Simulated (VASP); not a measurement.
# CH₄: screened Coulomb integrals of an active space by constrained RPA

CH₄, molecule in box, 5 atoms in the cell. PBE, constrained RPA for the effective Coulomb interaction; PAW potentials C_GW, H_GW (PBE set).

Target states: HOMO-2 to LUMO+1; Empty bands asked for: 150; Cutoff of the response function (eV): 100.

## Input

INCAR.step1:
```
SYSTEM = H4C
ENCUT = 420
PREC = Accurate
ISMEAR = -1
SIGMA = 0.02
LASPH = .True.
EDIFF = 1E-7
GGA = PE
ALGO = Normal
NELM = 150
LWAVE = .True.
LCHARG = .False.
```

INCAR.step2, as INCAR.step1 but for:
```
- ALGO = Normal
- NELM = 150
+ ALGO = Exact
+ NELM = 1
+ NBANDS = 154
+ LOPTICS = .True.
```

INCAR.step3:
```
SYSTEM = H4C
ALGO = CRPA ; ENCUT = 420
ENCUTGW = 100 ; GGA = PE
ISMEAR = -1 ; LASPH = .TRUE.
LCHARG = .FALSE. ; LOCALIZED_BASIS = BLOCH
LWAVE = .FALSE. ; NBANDS = 156
NCRPA_BANDS = 2 3 4 5 6 ; NTARGET_STATES = 2 3 4 5 6
PREC = Accurate ; PRECFOCK = Fast
SIGMA = 0.02
```

KPOINTS:
```
k-points
0
Gamma
  1 1 1
```

POSCAR:
```
H4C
1.0
    7.2300000000      0.0000000000      0.0000000000
    0.0000000000      7.1500000000      0.0000000000
    0.0000000000      0.0000000000      7.1500000000
C H
1 4
Direct
    0.5192669400      0.5106363700      0.4687482500
    0.5412586500      0.4766223800      0.6156293700
    0.3800276600      0.5659090900      0.4501608300
    0.5358229600      0.3848321700      0.3843706300
    0.6199723400      0.6151678300      0.4248461500
```

Commands (each step's output is kept before the next begins):
```
cat potpaw_PBE.64/C_GW/POTCAR potpaw_PBE.64/H_GW/POTCAR > POTCAR
cp INCAR.step1 INCAR
mpirun -np 4 vasp_std > vasp.out
cp INCAR.step2 INCAR
mpirun -np 4 vasp_std > vasp.out
cp INCAR.step3 INCAR
mpirun -np 4 vasp_std > vasp.out
```

## Result

- Screened Coulomb integral, mean over all pairs of target states (eV): 7.30
- Bare Coulomb integral, mean over all pairs (eV): 8.56

Target levels:

| State | Energy (eV) | Occupation |
|---|---|---|
| 1 | -9.07 | 1.00 |
| 2 | -9.07 | 1.00 |
| 3 | -9.06 | 1.00 |
| 4 | -0.72 | 0.00 |
| 5 | 1.67 | 0.00 |

Screened density-density integrals (eV):

| State | 1 | 2 | 3 | 4 | 5 |
|---|---|---|---|---|---|
| 1 | 11.01 | 9.60 | 9.60 | 5.65 | 5.96 |
| 2 | 9.60 | 11.30 | 9.32 | 5.65 | 5.92 |
| 3 | 9.60 | 9.32 | 11.27 | 5.64 | 6.04 |
| 4 | 5.65 | 5.65 | 5.64 | 5.41 | 5.47 |
| 5 | 5.96 | 5.92 | 6.04 | 5.47 | 5.88 |

Screened exchange integrals (eV):

| State | 1 | 2 | 3 | 4 | 5 |
|---|---|---|---|---|---|
| 1 | 11.01 | 0.73 | 0.75 | 0.08 | 0.11 |
| 2 | 0.73 | 11.30 | 0.46 | 0.08 | 0.09 |
| 3 | 0.75 | 0.46 | 11.27 | 0.08 | 0.17 |
| 4 | 0.08 | 0.08 | 0.08 | 5.41 | 0.60 |
| 5 | 0.11 | 0.09 | 0.17 | 0.60 | 5.88 |

Bare density-density integrals (eV):

| State | 1 | 2 | 3 | 4 | 5 |
|---|---|---|---|---|---|
| 1 | 14.12 | 12.13 | 12.15 | 6.09 | 6.43 |
| 2 | 12.13 | 14.55 | 11.72 | 6.09 | 6.39 |
| 3 | 12.15 | 11.72 | 14.54 | 6.08 | 6.54 |
| 4 | 6.09 | 6.09 | 6.08 | 5.76 | 5.82 |
| 5 | 6.43 | 6.39 | 6.54 | 5.82 | 6.25 |

Limits: states of equal energy are mixed arbitrarily, so only means over all pairs are fixed, not single integrals; states 4 and 5 reach far out, so the box's size bears on the integrals with them; the molecule sits in a small periodic box, and no larger one was tried.

VASP 6.6.1 took 113 s on 4 cores (AMD EPYC 9R45 (Zen 5)), a shared host.
